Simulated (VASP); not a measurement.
Computed with PBE GGA with D3 dispersion (zero damping), VASP's PBE PAW potentials (set 64) (plane waves; VASP 6.6.1).

VASP input:

### POSCAR
```
ZrN
3.2265220
  0.0000000000   0.7071066941   0.7071066941
  0.7071066941   0.0000000000   0.7071066941
  0.7071066941   0.7071066941   0.0000000000
Zr N
1 1
Cart
  0.0000000000   0.0000000000   0.0000000000
  0.7071066941   0.7071066941   0.7071066941
```

**KPOINTS**
```
Automatic mesh
0
Gamma
14 14 14
0 0 0
```

**INCAR**
```
SYSTEM = ZrN
PREC = Accurate; ENCUT = 520; LREAL = F
LASPH = T
EDIFF = 1E-7; NELM = 100; ALGO = Normal
LMAXMIX = 4
ISMEAR = 1; SIGMA = 0.1
GGA = PE; IVDW = 11
ISIF = 2
LWAVE = F; LCHARG = F
```

POTCAR, in this order: Zr_sv N (PBE.64 set). Program: vasp_std.

The run wrote:

**OUTCAR**
```
 ion  position               nearest neighbor table
   1  0.000  0.000  0.000-   2 2.28   2 2.28   2 2.28   2 2.28   2 2.28   2 2.28
   2  0.500  0.500  0.500-   1 2.28   1 2.28   1 2.28   1 2.28   1 2.28   1 2.28
  LATTYP: Found a face centered cubic cell.
 ALAT       =     4.5629906096
 Subroutine PRICEL returns:
 Original cell was already a primitive cell.
 Subroutine GETGRP returns: Found 48 space group operations
The static configuration has the point symmetry O_h .
The dynamic configuration has the point symmetry O_h .
 Subroutine INISYM returns: Found 48 space group operations
 Subroutine IBZKPT returns following result:
 Found    104 irreducible k-points:

 Following reciprocal coordinates:
            Coordinates               Weight
  0.000000  0.000000  0.000000      1.000000
  0.071429  0.000000  0.000000      8.000000
  0.142857  0.000000  0.000000      8.000000
  0.214286  0.000000  0.000000      8.000000
  0.285714  0.000000  0.000000      8.000000
  0.357143  0.000000  0.000000      8.000000
  0.428571  0.000000  0.000000      8.000000
  0.500000  0.000000  0.000000      4.000000
  0.071429  0.071429  0.000000      6.000000
  0.142857  0.071429  0.000000     24.000000
  0.214286  0.071429  0.000000     24.000000
  0.285714  0.071429  0.000000     24.000000
  0.357143  0.071429  0.000000     24.000000
  0.428571  0.071429  0.000000     24.000000
  0.500000  0.071429  0.000000     24.000000
 -0.428571  0.071429  0.000000     24.000000
 -0.357143  0.071429  0.000000     24.000000
 -0.285714  0.071429  0.000000     24.000000
 -0.214286  0.071429  0.000000     24.000000
 -0.142857  0.071429  0.000000     24.000000
 -0.071429  0.071429  0.000000     12.000000
  0.142857  0.142857  0.000000      6.000000
  0.214286  0.142857  0.000000     24.000000
  0.285714  0.142857  0.000000     24.000000
...
```

**OSZICAR**
```
       N       E                     dE             d eps       ncg     rms          rms(c)
DAV:   1     0.130544100612E+03    0.13054E+03   -0.96159E+03  2504   0.142E+03
DAV:   2    -0.166512484936E+02   -0.14720E+03   -0.13978E+03  2944   0.370E+02
DAV:   3    -0.235461255054E+02   -0.68949E+01   -0.67961E+01  3444   0.775E+01
DAV:   4    -0.238154419516E+02   -0.26932E+00   -0.26920E+00  3372   0.141E+01
DAV:   5    -0.238203763777E+02   -0.49344E-02   -0.49339E-02  3388   0.171E+00    0.229E+01
DAV:   6    -0.204307383501E+02    0.33896E+01   -0.17452E+01  3040   0.339E+01    0.955E+00
DAV:   7    -0.203770419333E+02    0.53696E-01   -0.11780E+00  3252   0.862E+00    0.658E+00
DAV:   8    -0.203635644844E+02    0.13477E-01   -0.20448E-01  2964   0.418E+00    0.105E+00
DAV:   9    -0.203569435089E+02    0.66210E-02   -0.54926E-02  3256   0.153E+00    0.434E-01
DAV:  10    -0.203567346091E+02    0.20890E-03   -0.40683E-03  2892   0.736E-01    0.227E-01
DAV:  11    -0.203567131199E+02    0.21489E-04   -0.30588E-04  2872   0.207E-01    0.373E-02
DAV:  12    -0.203567094294E+02    0.36905E-05   -0.60585E-06  3500   0.258E-02    0.821E-03
DAV:  13    -0.203567095427E+02   -0.11331E-06   -0.52088E-07  2940   0.756E-03    0.150E-03
DAV:  14    -0.203567094683E+02    0.74460E-07   -0.37830E-08  1700   0.193E-03
   1 F= -.21006749E+02 E0= -.21006415E+02  d E =-.100271E-02
```

### OUTCAR
```
------------------------ aborting loop because EDIFF is reached ----------------------------------------
 Edisp (eV)   -0.65004
  FORCE on cell =-STRESS in cart. coord.  units (eV):
  Direction    XX          YY          ZZ          XY          YZ          ZX
  --------------------------------------------------------------------------------------
  Total       0.01401     0.01401     0.01401     0.00000     0.00000    -0.00000
  in kB       0.94510     0.94510     0.94510     0.00000     0.00000    -0.00000
  external pressure =        0.95 kB  Pullay stress =        0.00 kB
  volume of cell :       23.75
      direct lattice vectors                 reciprocal lattice vectors
     0.000000000  2.281495305  2.281495305    -0.219154516  0.219154516  0.219154516
     2.281495305  0.000000000  2.281495305     0.219154516 -0.219154516  0.219154516
     2.281495305  2.281495305  0.000000000     0.219154516  0.219154516 -0.219154516
  FREE ENERGIE OF THE ION-ELECTRON SYSTEM (eV)
  ---------------------------------------------------
  free  energy   TOTEN  =       -21.0067488124 eV

  energy  without entropy=      -21.0057461025  energy(sigma->0) =      -21.00641458
```
(Selected blocks of OUTCAR.)

The compound is ZrN in the rock salt structure. It was relaxed first. The electron count is odd and the run is not spin-polarised, which forces a metal.
